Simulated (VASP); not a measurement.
# Zn3Cd (R-3m) in VASP: notebook

The runs below take Zn3Cd through single point, relaxation of cell and atoms, with PBE.

Everything below comes from runs of VASP 6.6.1. Logs are shortened: lines on timing, memory, paths and dates and some standing lists are left out, and cuts for length are marked.

### 1 Starting point

The structure is trigonal, space group R-3m (No. 166). Conventional cell: a = 6.894 Å, b = 6.894 Å, c = 9.712 Å, α = 90.00°, β = 90.00°, γ = 120.00°. Around Zn (site symmetry m) lie 2 Zn at 2.07 Å. Cd (site symmetry 3m) has 6 Zn at 2.44 to 2.78 Å as nearest neighbours.

The cell was built by a generator and needn't be a form met in nature.

### 2 Single point, PBE

INCAR reads:

```
  PREC = Accurate
  ENCUT = 520
  EDIFF = 1E-6
  ISMEAR = 0
  SIGMA = 0.1
  LREAL = F
  LASPH = T
  NELM = 100
  ALGO = Fast
  ISIF = 2
  LWAVE = F
  LCHARG = F
  GGA = PE
  NBANDS = 58
```

KPOINTS reads:

```
regular mesh
0
Gamma
  6 6 6
```

POSCAR reads:

```
Zn3Cd
1.0
    3.4470905722      1.9901786698      3.2374975068
   -3.4470905722      1.9901786698      3.2374975068
    0.0000000000     -3.9803573396      3.2374975068
Zn Cd
6 2
Direct
    0.7970000000      0.2520000000      0.7970000000
    0.7970000000      0.7970000000      0.2520000000
    0.2520000000      0.7970000000      0.7970000000
    0.2030000000      0.7480000000      0.2030000000
    0.7480000000      0.2030000000      0.2030000000
    0.2030000000      0.2030000000      0.7480000000
    0.2690000000      0.2690000000      0.2690000000
    0.7310000000      0.7310000000      0.7310000000
```

Potentials or basis: VASP PAW PBE potentials, release 64 (Zn, Cd).

On the command line:

```bash
cat potpaw_PBE.64/Zn/POTCAR potpaw_PBE.64/Cd/POTCAR > POTCAR
mpirun -np 1 vasp_std > vasp.out
```

OUTCAR:

```text
PREC = Accurate
   ENCUT = 520
   EDIFF = 1E-6
   ISMEAR = 0
   LREAL = F
   LASPH = T
   NELM = 100
   ISIF = 2
   GGA = PE

 ion  position               nearest neighbor table
   1  0.797  0.252  0.797-   6 2.07   5 2.07   8 2.44   8 2.78
   2  0.797  0.797  0.252-   4 2.07   5 2.07   8 2.44   8 2.78
   3  0.252  0.797  0.797-   6 2.07   4 2.07   8 2.44   8 2.78
   4  0.203  0.748  0.203-   2 2.07   3 2.07   7 2.44   7 2.78
   5  0.748  0.203  0.203-   2 2.07   1 2.07   7 2.44   7 2.78
   6  0.203  0.203  0.748-   1 2.07   3 2.07   7 2.44   7 2.78
   7  0.269  0.269  0.269-   4 2.44   5 2.44   6 2.44   4 2.78   5 2.78   6 2.78
   8  0.731  0.731  0.731-   1 2.44   3 2.44   2 2.44   1 2.78   3 2.78   2 2.78

  LATTYP: Found a trigonal (rhomboedric) cell.
 ALAT       =     5.1307538098
 COS(alpha) =     0.0972384941

  Lattice vectors:

 A1 = (   3.4470905722,   1.9901786698,   3.2374975068)
 A2 = (  -3.4470905722,   1.9901786698,   3.2374975068)
 A3 = (   0.0000000000,  -3.9803573396,   3.2374975068)

Analysis of symmetry for initial positions (statically):
=====================================================================
 Subroutine PRICEL returns:
 Original cell was already a primitive cell.

 Routine SETGRP: Setting up the symmetry group for a
 trigonal (rhombohedral) supercell.

 Subroutine GETGRP returns: Found 12 space group operations
 (whereof 12 operations were pure point group operations)
 out of a pool of 12 trial point group operations.

The static configuration has the point symmetry D_3d.

Analysis of symmetry for dynamics (positions and initial velocities):
=====================================================================
 Subroutine PRICEL returns:
 Original cell was already a primitive cell.

 Routine SETGRP: Setting up the symmetry group for a
 trigonal (rhombohedral) supercell.

 Subroutine GETGRP returns: Found 12 space group operations
 (whereof 12 operations were pure point group operations)
 out of a pool of 12 trial point group operations.

The dynamic configuration has the point symmetry D_3d.

 Subroutine INISYM returns: Found 12 space group operations
 (whereof 12 operations are pure point group operations),
 and found     1 'primitive' translations

----------------------------------------------------------------------------------------

                                     Primitive cell

  volume of cell :     133.2617

  direct lattice vectors                    reciprocal lattice vectors
     3.447090572  1.990178670  3.237497507     0.145049859  0.083744575  0.102960182
    -3.447090572  1.990178670  3.237497507    -0.145049859  0.083744575  0.102960182
     0.000000000 -3.980357340  3.237497507     0.000000000 -0.167489150  0.102960182

  length of vectors
     5.130753810  5.130753810  5.130753810     0.196604716  0.196604716  0.196604716

  position of ions in fractional coordinates (direct lattice)
     0.797000000  0.252000000  0.797000000
     0.797000000  0.797000000  0.252000000
     0.252000000  0.797000000  0.797000000
     0.203000000  0.748000000  0.203000000
     0.748000000  0.203000000  0.203000000
     0.203000000  0.203000000  0.748000000
     0.269000000  0.269000000  0.269000000
     0.731000000  0.731000000  0.731000000

  ion indices of the primitive-cell ions
   primitive index   ion index
                 1           1
                 2           2
                 3           3
                 4           4
                 5           5
                 6           6
                 7           7
                 8           8

----------------------------------------------------------------------------------------

 KPOINTS: regular mesh

Automatic generation of k-mesh.
 Grid dimensions read from file:
 generate k-points for:    6    6    6

 Generating k-lattice:

  Cartesian coordinates                     Fractional coordinates (reciprocal lattice)
     0.024174976  0.013957429  0.017160030     0.166666667 -0.000000000 -0.000000000
    -0.024174976  0.013957429  0.017160030    -0.000000000  0.166666667 -0.000000000
     0.000000000 -0.027914858  0.017160030    -0.000000000 -0.000000000  0.166666667

  Length of vectors
     0.032767453  0.032767453  0.032767453

  Shift w.r.t. Gamma in fractional coordinates (k-lattice)
     0.000000000  0.000000000  0.000000000

 Subroutine IBZKPT returns following result:
 ===========================================

 Found     32 irreducible k-points:

 Following reciprocal coordinates:
            Coordinates               Weight
  0.000000  0.000000  0.000000      1.000000
  0.166667 -0.000000  0.000000      6.000000
  0.333333 -0.000000  0.000000      6.000000
  0.500000 -0.000000  0.000000      3.000000
  0.166667  0.166667  0.000000      6.000000
  0.333333  0.166667  0.000000     12.000000
[... 16 lines left out ...]
  0.500000  0.500000  0.166667      6.000000
 -0.333333  0.500000  0.166667     12.000000
 [... further k-points ...]
   k-points           NKPTS =     32   k-points in BZ     NKDIM =     32   number of bands    NBANDS=     58
   number of dos      NEDOS =    301   number of ions     NIONS =      8
   total plane-waves  NPLWV =  64000
   dimension x,y,z NGX =    40 NGY =   40 NGZ =   40
   dimension x,y,z NGXF=    80 NGYF=   80 NGZF=   80
   ions per type =               6   2
   NGX,Y,Z   is equivalent  to a cutoff of  12.96, 12.96, 12.96 a.u.
   NGXF,Y,Z  is equivalent  to a cutoff of  25.92, 25.92, 25.92 a.u.
 SYSTEM =  unknown system
   PREC   = accura    normal or accurate (medium, high low for compatibility)
   ISTART =      0    job   : 0-new  1-cont  2-samecut
   ICHARG =      2    charge: 1-file 2-atom 10-const
   ISPIN  =      1    spin polarized calculation?
   LNONCOLLINEAR =      F non collinear calculations
   LSORBIT =      F    spin-orbit coupling
   LASPH  =      T    aspherical Exc in radial PAW
   ENCUT  =  520.0 eV  38.22 Ry    6.18 a.u.   9.54  9.54  9.54*2*pi/ulx,y,z
   NELM   =    100;   NELMIN=  2; NELMDL= -5     # of ELM steps
   EDIFF  = 0.1E-05   stopping-criterion for ELM
   LREAL  =      F    real-space projection
   EDIFFG = 0.1E-04   stopping-criterion for IOM
   NSW    =      0    number of steps for IOM
   IBRION =     -1    ionic relax: 0-MD 1-quasi-New 2-CG
   NFREE  =      0    steps in history (QN), initial steepest desc. (CG)
   ISIF   =      2    stress and relaxation
   ISYM   =      2    0-nonsym 1-usesym 2-fastsym
   POTIM  = 0.5000    time-step for ionic-motion
   TEBEG  =    0.0;   TEEND  =   0.0 temperature during run
   PSTRESS=    0.0 pullay stress
   NELECT =      96.0000    total number of electrons
   NUPDOWN=      -1.0000    fix difference up-down
   EMIN   =  10.00;   EMAX   =-10.00  energy-range for DOS
   EFERMI =   0.00;   METHOD = LEGACY
   ISMEAR =     0;   SIGMA  =   0.10  broadening in eV -4-tet -1-fermi 0-gaus
   EFERMI_NEDOS =   21; number of points for ismear=-14 and -15
   IALGO  =     68    algorithm
   IMIX   =      4    mixing-type and parameters
     AMIX     =   0.40;   BMIX     =  1.00
     AMIX_MAG =   1.60;   BMIX_MAG =  1.00
  volume/ion in A,a.u.               =      16.66       112.41
  Fermi-wavevector in a.u.,A,eV,Ry     =   1.467563  2.773292 29.303428  2.153741
  Thomas-Fermi vector in A             =   2.583166
   LORBIT       =      0    0 simple, 1 ext, 2 COOP (PROOUT), +10 PAW based schemes
   GGA     = PE    functional components
   LHFCALC =     F    Hartree Fock is set to
   AEXX    =    0.0000 exact exchange contribution
   IVDW    =     0    specifies the selected vdW correction
   LEPSILON=     F    determine dielectric tensor
   LRPA    =     F    only Hartree local field effects (RPA)
 non-spin polarized calculation
 RMM-DIIS sequential band-by-band and
 Gauss-broadening in eV      SIGMA  =   0.10
  energy-cutoff  :      520.00
  volume of cell :      133.26
 maximum number of plane-waves:      3606
 NGX is ok and might be reduce to    40
   NGX = 19   NGY = 19   NGZ = 19

 number of electron      96.0000017 magnetization

 Free energy of the ion-electron system (eV)
  ---------------------------------------------------
  ext. energy  EPLUGINS =         0.00000000
  ---------------------------------------------------
  free energy    TOTEN  =        -0.18951504 eV

  energy without entropy =       -0.17282678  energy(sigma->0) =       -0.18117091

 E-fermi :   3.0805     XC(G=0): -11.2747

 val. band max:        3.0712953554   @ k =  -0.1667   0.1667   0.1667
 cond. band min:       3.0872067978   @ k =   0.1667  -0.0000   0.0000
 fundamental gap:      0.0159114424
 Fermi energy:         3.0804914520

 k-point     1 :       0.0000    0.0000    0.0000
  band No.  band energies     occupation
      1      -7.2224      2.00000
      2      -6.8535      2.00000
      3      -6.8535      2.00000
      4      -6.7712      2.00000
      5      -6.7712      2.00000
      6      -6.6584      2.00000
[... 50 lines left out ...]
     57       8.1098      0.00000
     58       9.7262      0.00000

 k-point     2 :       0.1667   -0.0000    0.0000
  band No.  band energies     occupation
      1      -7.0988      2.00000
      2      -6.8423      2.00000
      3      -6.8228      2.00000
      4      -6.7715      2.00000
      5      -6.7432      2.00000
      6      -6.6333      2.00000
[... 50 lines left out ...]
     57       7.9606      0.00000
     58       9.5718      0.00000

 k-point     3 :       0.3333   -0.0000    0.0000
  band No.  band energies     occupation
      1      -6.9200      2.00000
      2      -6.8167      2.00000
      3      -6.7743      2.00000
      4      -6.7515      2.00000
      5      -6.5858      2.00000
      6      -6.5104      2.00000
[... 1216 lines left out ...]
      3      -6.5501      2.00000
      4      -6.5293      2.00000
      5      -6.4754      2.00000
      6      -6.4751      2.00000
[... 50 lines left out ...]
     57       9.0670      0.00000
     58       9.6177      0.00000

 k-point    24 :      -0.3333    0.5000    0.1667
  band No.  band energies     occupation
      1      -6.8166      2.00000
      2      -6.7334      2.00000
      3      -6.6106      2.00000
      4      -6.5860      2.00000
      5      -6.4637      2.00000
      6      -6.4453      2.00000
[... 50 lines left out ...]
     57       8.5149      0.00000
     58       8.8919      0.00000

 [... further k-points ...]

------------------------ aborting loop because EDIFF is reached ----------------------------------------

  FORCE on cell =-STRESS in cart. coord.  units (eV):
  Direction    XX          YY          ZZ          XY          YZ          ZX
  --------------------------------------------------------------------------------------
  -------------------------------------------------------------------------------------
  Total       30.0141941     30.0141941     19.2650946      0.0000000      0.0000000     -0.0000000
  in kB      360.8542417    360.8542418    231.6201149      0.0000000      0.0000000     -0.0000000
  external PRESSURE =     317.7761995 kB  Pullay stress =       0.0000000 kB

 VOLUME and BASIS-vectors are now :
 -----------------------------------------------------------------------------
  energy-cutoff  :      520.00
  volume of cell :      133.26
      direct lattice vectors                 reciprocal lattice vectors
     3.447090572  1.990178670  3.237497507     0.145049859  0.083744575  0.102960182
    -3.447090572  1.990178670  3.237497507    -0.145049859  0.083744575  0.102960182
     0.000000000 -3.980357340  3.237497507     0.000000000 -0.167489150  0.102960182

 POSITION                                       TOTAL-FORCE (eV/Angst)
 -----------------------------------------------------------------------------------
      1.87866     -1.08465      5.97642        -2.394243      1.382317     -4.703280
      0.00000      2.16929      5.97642         0.000000     -2.764634     -4.703280
     -1.87866     -1.08465      5.97642         2.394243      1.382317     -4.703280
     -1.87866      1.08465      3.73607         2.394243     -1.382317      4.703280
      1.87866      1.08465      3.73607        -2.394243     -1.382317      4.703280
      0.00000     -2.16929      3.73607         0.000000      2.764634      4.703280
      0.00000      0.00000      2.61266         0.000000      0.000000     -1.285938
      0.00000      0.00000      7.09983         0.000000      0.000000      1.285938
 -----------------------------------------------------------------------------------
    total drift:                                0.000000      0.000000     -0.000000

  FREE ENERGIE OF THE ION-ELECTRON SYSTEM (eV)
  ---------------------------------------------------
  free  energy   TOTEN  =        -0.1895150351 eV

  energy  without entropy=       -0.1728267839  energy(sigma->0) =       -0.18117091
```

Wall time 3.2 min (1 thread of Intel Xeon Platinum 8259CL at 2.50GHz (Skylake/Cascade Lake), shared host); peak memory 0.35 GiB.

What came out:

```yaml
Free_energy: -0.1895 eV
Pressure: 31.8 GPa
Largest_force: 5.456 eV/Å
Band_gap_on_the_k_mesh: none (metal or under the smearing width)
```

Forces on the atoms (eV/Å):
```
Zn  -2.394  1.382 -4.703
Zn   0.000 -2.765 -4.703
Zn   2.394  1.382 -4.703
Zn   2.394 -1.382  4.703
Zn  -2.394 -1.382  4.703
Zn   0.000  2.765  4.703
Cd   0.000  0.000 -1.286
Cd   0.000  0.000  1.286
```

Stress tensor (GPa, compression positive):
```
36.09  0.00  0.00
 0.00 36.09  0.00
 0.00  0.00 23.16
```

Caveat: the pressure on the cell as given is tens of GPa; forces of over 1 eV/Å show positions far from the minimum, so gaps and moduli don't describe the material at rest.

### 3 Single point, PBE

This run uses another cell than the first one, of 18.59 Å³/atom, 1.116 times its volume.

INCAR is that of step 2.

KPOINTS reads:

```
regular mesh
0
Gamma
  3 3 3
```

POSCAR reads:

```
Zn3Cd
1.0
    3.4716487949      2.0043573663      3.5613437014
   -3.4716487949      2.0043573663      3.5613437014
    0.0000000000     -4.0087147325      3.5613437014
Zn Cd
6 2
Direct
    0.7594735290      0.1428582142      0.7594735290
    0.7594735290      0.7594735290      0.1428582142
    0.1428582142      0.7594735290      0.7594735290
    0.2405264710      0.8571417858      0.2405264710
    0.8571417858      0.2405264710      0.2405264710
    0.2405264710      0.2405264710      0.8571417858
    0.3398380487      0.3398380487      0.3398380487
    0.6601619513      0.6601619513      0.6601619513
```

Potentials or basis: VASP PAW PBE potentials, release 64 (Zn, Cd).

On the command line:

```bash
cat potpaw_PBE.64/Zn/POTCAR potpaw_PBE.64/Cd/POTCAR > POTCAR
mpirun -np 1 vasp_std > vasp.out
```

It took 43 s on 1 thread of Intel Xeon Platinum 8259CL at 2.50GHz (Skylake/Cascade Lake), shared host; peak memory 0.24 GiB.

Results (log left out):

| Property | Result |
| --- | --- |
| Free energy | -7.4560 eV |
| Pressure | 0.3 GPa |
| Largest force | 0.023 eV/Å |
| Band gap on the k mesh | none (metal or under the smearing width) |

Forces on the atoms (eV/Å):
```
Zn  -0.019  0.011 -0.008
Zn   0.000 -0.022 -0.008
Zn   0.019  0.011 -0.008
Zn   0.019 -0.011  0.008
Zn  -0.019 -0.011  0.008
Zn   0.000  0.022  0.008
Cd   0.000  0.000 -0.003
Cd   0.000  0.000  0.003
```

Levels at points of the mesh, in eV from the Fermi level:
```tsv
k point	band 45	band 46	band 47	band 48	band 49	band 50	band 51	band 52
(0.00, 0.00, 0.00)	-2.68	-2.45	-2.45	0.68	1.12	1.25	1.25	1.37
```

Caveat: the k mesh is coarse (spacing up to 0.40 Å⁻¹), so the values aren't converged.

### 4 Relaxation of cell and atoms, PBE

INCAR reads:

```
  PREC = Accurate
  ENCUT = 600
  EDIFF = 1E-7
  ISMEAR = 0
  SIGMA = 0.1
  LREAL = F
  LASPH = T
  NELM = 100
  ALGO = Normal
  ISIF = 3
  LWAVE = F
  LCHARG = F
  GGA = PE
  IBRION = 2
  NSW = 90
  EDIFFG = -0.04
```

KPOINTS reads:

```
Automatic mesh
0
Gamma
  3 3 3
```

POSCAR reads:

```
Zn3Cd
1.0
    3.4470905722      1.9901786698      3.2374975068
   -3.4470905722      1.9901786698      3.2374975068
    0.0000000000     -3.9803573396      3.2374975068
Zn Cd
6 2
Direct
    0.7970000000      0.2520000000      0.7970000000
    0.7970000000      0.7970000000      0.2520000000
    0.2520000000      0.7970000000      0.7970000000
    0.2030000000      0.7480000000      0.2030000000
    0.7480000000      0.2030000000      0.2030000000
    0.2030000000      0.2030000000      0.7480000000
    0.2690000000      0.2690000000      0.2690000000
    0.7310000000      0.7310000000      0.7310000000
```

On the command line:

```bash
cat potpaw_PBE.64/Zn/POTCAR potpaw_PBE.64/Cd/POTCAR > POTCAR
mpirun -np 1 vasp_std > vasp.out
```

Wall time 16 min (1 thread of Intel Xeon Platinum 8488C (Sapphire Rapids), shared host); peak memory 0.28 GiB.

It converged, with:

- Free energy: -7.0817 eV
- Relaxed volume: 19.42 Å³/atom
- Relaxed cell: a = 5.472 Å, b = 5.472 Å, c = 5.472 Å, α = 78.64°, β = 78.64°, γ = 78.64°
- Space group after relaxing (to 0.05 Å): R-3m (No. 166)
- Energy gained by relaxing: 825.5 meV/atom
- Ionic steps: 18
- Pressure after relaxing: 0.1 GPa
- Largest force after relaxing: 0.040 eV/Å
- Band gap on the k mesh: none (metal or under the smearing width)

Forces in eV/Å, atoms in the order of the input:
```
Zn   0.026 -0.015 -0.026
Zn   0.000  0.030 -0.026
Zn  -0.026 -0.015 -0.026
Zn  -0.026  0.015  0.026
Zn   0.026  0.015  0.026
Zn   0.000 -0.030  0.026
Cd   0.000  0.000  0.035
Cd   0.000  0.000 -0.035
```

Step by step:
```csv
step,energy change (eV),largest force (eV/Å),pressure (GPa),volume (Å³)
1,0.0000,5.6362,32.05,133.26
2,-5.2228,0.2193,-5.34,208.34
3,-5.7378,0.6494,-1.36,178.59
4,-5.7424,0.5838,-1.84,180.82
5,-5.7415,0.6138,-1.62,179.77
6,-5.9061,0.5643,-1.15,174.78
7,-6.1787,0.3096,1.33,160.34
8,-6.3228,0.1568,-0.02,162.43
9,-6.3845,0.5691,-1.72,166.34
10,-6.4087,0.4280,-1.26,164.86
11,-6.4902,0.4254,-1.28,162.87
12,-6.4961,0.4213,-1.24,162.22
13,-6.5516,0.2722,-0.52,158.89
14,-6.5795,0.1568,0.57,154.81
15,-6.5930,0.1102,0.11,155.81
16,-6.5958,0.0980,-0.22,156.55
17,-6.6005,0.0736,-0.11,156.10
18,-6.6039,0.0398,0.10,155.34
```

Final structure:
```xyz
8
Lattice="3.4673 2.0019 3.7299 -3.4673 2.0019 3.7299 0.0000 -4.0037 3.7299" Properties=species:S:1:pos:R:3 pbc="T T T"
Zn    1.7914   -1.0343    6.5020
Zn    0.0000    2.0686    6.5020
Zn   -1.7914   -1.0343    6.5020
Zn   -1.7914    1.0343    4.6876
Zn    1.7914    1.0343    4.6876
Zn    0.0000   -2.0686    4.6876
Cd    0.0000    0.0000    2.8970
Cd    0.0000    0.0000    8.2926
```

Levels at points of the mesh, in eV from the Fermi level:
| k point | band 45 | band 46 | band 47 | band 48 | band 49 | band 50 | band 51 | band 52 |
| --- | --- | --- | --- | --- | --- | --- | --- | --- |
| (0.00, 0.00, 0.00) | -2.58 | -2.56 | -2.49 | 0.06 | 0.06 | 0.13 | 1.49 | 1.65 |

Caveat: the k mesh is coarse (spacing up to 0.41 Å⁻¹), so the values aren't converged; the volume moved by over 15 % at a fixed basis, so the end points are rough.

### 5 Summary

```csv
task,cell,k mesh,cutoff (eV),mesh quality,gap on the mesh (eV),pressure (GPa),largest force (eV/Å)
single point,"R-3m, 16.66 Å³/atom",6 × 6 × 6,520,not flagged,none,31.8,5.46
single point,"R-3m, 18.59 Å³/atom",3 × 3 × 3,520,coarse,none,0.3,0.02
relaxation of cell and atoms,relaxed,3 × 3 × 3,600,coarse,none,0.1,0.04
```

Alike in all rows: level PBE; potentials or basis VASP PAW PBE potentials, release 64 (Zn, Cd); no spin polarisation; smearing gaussian 0.1 eV.

Caveats: some runs use coarse meshes; the pressure on the cell as given is tens of GPa (some runs); forces of over 1 eV/Å show positions far from the minimum, so gaps and moduli don't describe the material at rest (some runs); the volume moved by over 15 % at a fixed basis, so the end points are rough (some runs).

Total energies depend on the potentials used, so only differences within one code and one set of settings carry meaning.
